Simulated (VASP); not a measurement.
All values below come from PBE GGA, VASP's PBE PAW potentials (set 64) (plane waves; VASP).

VASP input:

### KPOINTS
```
Automatic
0
gamma
  8 8 8
```

### INCAR
```
! general
SYSTEM =PtAl2
PREC   =Accurate
ENCUT  =480   ! plane-wave cut-off (eV)
LREAL  =.False.
LASPH  =.True.

! electronic loop
EDIFF  =1E-7   ! SCF stop (eV)
NELM   =100
ALGO   =Normal
LMAXMIX=6

! smearing
ISMEAR =1
SIGMA  =0.1

! functional
GGA    =PE   ! PBE

! ions
ISIF   =2

! output
LWAVE  =.False.
LCHARG =.False.
```

POSCAR:
```
PtAl2
1
    0.0000000000     2.9713969636     2.9713969636
    2.9713969636     0.0000000000     2.9713969636
    2.9713969636     2.9713969636     0.0000000000
Al Pt
2 1
Direct
  0.2500000000   0.2500000000   0.2500000000
  0.7163457959   0.7163457959   0.7836542041
  0.0000000000   0.0000000000   0.0000000000
```

POTCAR, in this order: Al Pt (PBE.64 set). Program: vasp_std.

The run wrote:

### OSZICAR
```
       N       E                     dE             d eps       ncg     rms          rms(c)
DAV:   1     0.486224422188E+02    0.48622E+02   -0.63900E+03  2304   0.106E+03
DAV:   2    -0.148649265266E+02   -0.63487E+02   -0.57249E+02  2692   0.183E+02
DAV:   3    -0.166735747014E+02   -0.18086E+01   -0.17828E+01  2888   0.306E+01
DAV:   4    -0.166899228900E+02   -0.16348E-01   -0.16338E-01  2696   0.344E+00
DAV:   5    -0.166901920590E+02   -0.26917E-03   -0.26915E-03  2888   0.462E-01    0.850E+00
DAV:   6    -0.162309946728E+02    0.45920E+00   -0.24842E+00  2616   0.155E+01    0.224E+00
DAV:   7    -0.161487211434E+02    0.82274E-01   -0.20783E-01  2532   0.467E+00    0.168E+00
DAV:   8    -0.161186588595E+02    0.30062E-01   -0.34266E-02  2728   0.182E+00    0.256E-01
DAV:   9    -0.161185630326E+02    0.95827E-04   -0.24214E-03  2708   0.479E-01    0.157E-01
DAV:  10    -0.161186814081E+02   -0.11838E-03   -0.41891E-04  2600   0.171E-01    0.258E-02
DAV:  11    -0.161186852541E+02   -0.38460E-05   -0.39746E-05  2608   0.623E-02    0.667E-03
DAV:  12    -0.161186870369E+02   -0.17828E-05   -0.46357E-06  2604   0.174E-02    0.340E-03
DAV:  13    -0.161186871909E+02   -0.15401E-06   -0.78293E-07  2564   0.629E-03    0.970E-04
DAV:  14    -0.161186872165E+02   -0.25532E-07   -0.57898E-08  1820   0.227E-03
   1 F= -.16118687E+02 E0= -.16118786E+02  d E =0.297717E-03
```

**OUTCAR**
```
------------------------ aborting loop because EDIFF is reached ----------------------------------------
  FORCE on cell =-STRESS in cart. coord.  units (eV):
  Direction    XX          YY          ZZ          XY          YZ          ZX
  --------------------------------------------------------------------------------------
  Total        0.3803712      0.3803712      0.5882713     -1.5636549      0.0000000      0.0000000
  in kB       11.6146526     11.6146526     17.9628890    -47.7462739      0.0000000      0.0000000
  external PRESSURE =      13.7307314 kB  Pullay stress =       0.0000000 kB
  volume of cell :       52.47
      direct lattice vectors                 reciprocal lattice vectors
     0.000000000  2.971396964  2.971396964    -0.168271021  0.168271021  0.168271021
     2.971396964  0.000000000  2.971396964     0.168271021 -0.168271021  0.168271021
     2.971396964  2.971396964  0.000000000     0.168271021  0.168271021 -0.168271021
 POSITION                                       TOTAL-FORCE (eV/Angst)
 -----------------------------------------------------------------------------------
      1.48570      1.48570      1.48570         0.000000      0.000000     -0.420129
      4.45710      4.45710      4.25710         0.000000      0.000000      1.238588
      0.00000      0.00000      0.00000         0.000000      0.000000     -0.818459
 -----------------------------------------------------------------------------------
    total drift:                               -0.000000     -0.000000     -0.000029
  FREE ENERGIE OF THE ION-ELECTRON SYSTEM (eV)
  ---------------------------------------------------
  free  energy   TOTEN  =       -16.1186872165 eV

  energy  without entropy=      -16.1189849335  energy(sigma->0) =      -16.11878646
```
(Selected blocks of OUTCAR.)

The compound is PtAl2 in the fluorite structure. This cell was strained or had an atom moved on purpose.
